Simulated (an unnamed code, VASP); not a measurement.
## Cross-check of Mg35Rh between VASP and the unnamed code

One calculation is typed for both programs; each brings its own data sets and cutoff. How far apart do they land? The structure shown is the end of the VASP relaxation below.

Main program and level: unnamed code; plane waves, with VASP 6.6.1 beside it; single point at PBEsol.

### 1. Starting point

The cell holds 36 atoms: 1 Rh and 35 Mg. Cell: a = 9.551 Å, b = 9.551 Å, c = 10.221 Å, α = 90.0°, β = 90.0°, γ = 120.0°. It derives from Mg. Nearest the centre at fractional (0.000, 0.000, 0.000): Rh1 at 0.00 Å, Mg19 at 2.99 Å, Mg36 at 2.99 Å, Mg20 at 2.99 Å, Mg23 at 2.99 Å, Mg35 at 2.99 Å, Mg24 at 2.99 Å, Mg9 at 3.03 Å.

### 2. VASP: relaxation, PBEsol

This run makes the geometry at which the two programs are then compared.

Lines of VASP's logs that name or quote its potential files are left out.

File INCAR:

```
SYSTEM = Mg35Rh
PREC = Normal
ENCUT = 300
EDIFF = 1E-05
NELM = 120
ISMEAR = 1
SIGMA = 0.2
LREAL = Auto
ALGO = Fast
GGA = PS
NBANDS = 64
ISPIN = 2
MAGMOM = 0.6 0 0 0 0 0 0 0 0 0 0 0 0 0 0 0 0 0 0.6 0.6 0 0 0.6 0 0 0 0 0 0 0 0 0 0 0 0 0
LASPH = .TRUE.
LMAXMIX = 4
LORBIT = 11
LWAVE = .FALSE.
LCHARG = .TRUE.
KPAR = 4
IBRION = 2
NSW = 50
ISIF = 2
EDIFFG = -0.03
POTIM = 0.4
MAXMIX = 40
ISYM = 2
```

File POSCAR:

```
Mg35Rh
1.0
    9.5507405628      0.0000000000      0.0000000000
   -4.7753702814      8.2711839522      0.0000000000
    0.0000000000      0.0000000000     10.2209445440
Rh Mg
1 35
Direct
    0.0000000000      0.0000000000      0.0000000000
    0.0000000000      0.0000000000      0.5000000000
    0.0000000000      0.3333333300      0.0000000000
    0.0000000000      0.3333333300      0.5000000000
    0.0000000000      0.6666666700      0.0000000000
    0.0000000000      0.6666666700      0.5000000000
    0.3333333300      0.0000000000      0.0000000000
    0.3333333300      0.0000000000      0.5000000000
    0.3333333300      0.3333333300      0.0000000000
    0.3333333300      0.3333333300      0.5000000000
    0.3333333300      0.6666666700      0.0000000000
    0.3333333300      0.6666666700      0.5000000000
    0.6666666700      0.0000000000      0.0000000000
    0.6666666700      0.0000000000      0.5000000000
    0.6666666700      0.3333333300      0.0000000000
    0.6666666700      0.3333333300      0.5000000000
    0.6666666700      0.6666666700      0.0000000000
    0.6666666700      0.6666666700      0.5000000000
    0.1111111100      0.2222222200      0.2500000000
    0.1111111100      0.2222222200      0.7500000000
    0.1111111100      0.5555555600      0.2500000000
    0.1111111100      0.5555555600      0.7500000000
    0.1111111100      0.8888888900      0.2500000000
    0.1111111100      0.8888888900      0.7500000000
    0.4444444400      0.2222222200      0.2500000000
    0.4444444400      0.2222222200      0.7500000000
    0.4444444400      0.5555555600      0.2500000000
    0.4444444400      0.5555555600      0.7500000000
    0.4444444400      0.8888888900      0.2500000000
    0.4444444400      0.8888888900      0.7500000000
    0.7777777800      0.2222222200      0.2500000000
    0.7777777800      0.2222222200      0.7500000000
    0.7777777800      0.5555555600      0.2500000000
    0.7777777800      0.5555555600      0.7500000000
    0.7777777800      0.8888888900      0.2500000000
    0.7777777800      0.8888888900      0.7500000000
```

File KPOINTS:

```
Automatic mesh
0
Gamma
4 4 4
0 0 0
```

Potentials, in the order of the species: Rh and Mg (PBE family, release 64).

Started as:

```console
mpirun -np 4 vasp_std
```

Numbers of over 12 decimals in the logs are rounded to 6 here.

Output:

```text
[banner, memory and clock lines left out]
running    4 mpi-ranks, on    1 nodes
[...]
|                                                                             |
|               ----> ADVICE to this user running VASP <----                  |
|                                                                             |
|     You enforced a specific xc type in the INCAR file but a different       |
|     [... a line on the potential file left out ...]
|     I HOPE YOU KNOW WHAT YOU ARE DOING!                                     |
|                                                                             |

 LDA part: xc-table for (Slater+PW92), standard interpolation
 POSCAR, INCAR and KPOINTS ok, starting setup
[...]
entering main loop
       N       E                     dE             d eps       ncg     rms          rms(c)
DAV:   1     0.601780106902E+02    0.60178E+02   -0.16568E+04  9216   0.581E+02
DAV:   2    -0.606049019171E+02   -0.12078E+03   -0.10594E+03 11072   0.872E+01
DAV:   3    -0.692077138715E+02   -0.86028E+01   -0.82360E+01 11504   0.189E+01
DAV:   4    -0.693824870485E+02   -0.17477E+00   -0.17398E+00 10992   0.290E+00
[...]
RMM:  12    -0.684852511334E+02   -0.48019E-04   -0.34336E-04  9335   0.468E-02    0.345E-02
RMM:  13    -0.684852606960E+02   -0.95626E-05   -0.10210E-04  8660   0.213E-02    0.199E-02
RMM:  14    -0.684852671985E+02   -0.65025E-05   -0.29167E-05  7161   0.112E-02
   1 F= -.68485267E+02 E0= -.68481722E+02  d E =-.684853E+02  mag=     0.0040
[... from here on, the cycles between the ionic steps are left out ...]
   2 F= -.68612601E+02 E0= -.68608226E+02  d E =-.127334E+00  mag=     0.0024
   3 F= -.68883934E+02 E0= -.68877048E+02  d E =-.398666E+00  mag=     0.0012
   4 F= -.68893866E+02 E0= -.68884001E+02  d E =-.408599E+00  mag=     0.0001
   5 F= -.68982862E+02 E0= -.68973956E+02  d E =-.497595E+00  mag=    -0.0000
   6 F= -.68983137E+02 E0= -.68974150E+02  d E =-.497870E+00  mag=    -0.0000
   7 F= -.68994215E+02 E0= -.68985074E+02  d E =-.110781E-01  mag=     0.0002
   8 F= -.69004143E+02 E0= -.68994640E+02  d E =-.210058E-01  mag=    -0.0001
[...]
reached required accuracy - stopping structural energy minimisation
```

From OUTCAR (step 2):

```text
  Total       -5.3733472     -5.3733476     -7.3224402      0.0000176      0.0000015      0.0000024
  in kB      -10.6625167    -10.6625175    -14.5301686      0.0000349      0.0000030      0.0000047
  external PRESSURE =     -11.9517343 kB  Pullay stress =       0.0000000 kB

 POSITION                                       TOTAL-FORCE (eV/Angst)
 -----------------------------------------------------------------------------------
      0.00000      0.00001      0.00001        -0.000003      0.000010      0.000009
     -4.77537      8.27118      5.11047        -0.000005      0.000004      0.000003
      8.00701      2.61247      0.00000         0.012068      0.014718     -0.000002
     -1.57243      2.74296      5.11047         0.004797      0.015511      0.000001
      6.26595      5.62804      0.00000         0.018839      0.003165      0.000000
     -3.18610      5.53794      5.11047         0.015837     -0.003596      0.000001
      3.03432      0.03069      0.00000         0.006679     -0.017899     -0.000000
     -1.61368      8.26146      5.11047         0.011032     -0.011916      0.000002
      1.54372      2.61245      0.00000        -0.012140      0.014660      0.000000
      1.57242      2.74296      5.11047        -0.004784      0.015481     -0.000000
     -0.00001      5.51413     10.22094         0.000009     -0.000005     -0.000001
     -0.00000      5.51412      5.11047        -0.000007      0.000002     -0.000001
      6.51641      0.03067     10.22094        -0.006712     -0.017810      0.000002
      1.61368      8.26146      5.11047        -0.011035     -0.011909     -0.000000
[...]
-----------------------------------------------------------------------------------
    total drift:                               -0.000049      0.000051      0.000026

  FREE ENERGIE OF THE ION-ELECTRON SYSTEM (eV)
  ---------------------------------------------------
  free  energy   TOTEN  =       -69.0041430871 eV

  energy  without entropy=      -68.9756352029  energy(sigma->0) =      -68.99464046

 reached required accuracy - stopping structural energy minimisation

 magnetization (x)
# of ion       s       p       d       tot
------------------------------------------
    1       -0.000   0.000   0.000  -0.000
    2        0.000  -0.000  -0.000   0.000
    3       -0.000  -0.000  -0.000  -0.000
    4        0.000  -0.000  -0.000  -0.000
    5       -0.000  -0.000  -0.000  -0.000
    6        0.000   0.000  -0.000   0.000
    7       -0.000  -0.000  -0.000  -0.000
    8        0.000  -0.000  -0.000  -0.000
    9       -0.000  -0.000  -0.000  -0.000
   10        0.000  -0.000  -0.000  -0.000
   11       -0.000  -0.000  -0.000  -0.000
   12        0.000  -0.000  -0.000  -0.000
   13       -0.000  -0.000  -0.000  -0.000
[...]
--------------------------------------------------
tot         -0.000  -0.000  -0.000  -0.000

[... 1 further part left out ...]
```

[end of part 1 of 2]

[Lines on the potential files, build, host, timing and source positions are cut from VASP's logs without a mark.]

[Logs are printed without paths, hosts, clocks, repeated set-up lines and the standing remarks that a program may print on its own settings, such as how far it seeks lower states.]

[Hosts, paths, dates, database ids (printed as entryN), source tags and the programs' standing remarks are cut or masked in the printed files.]
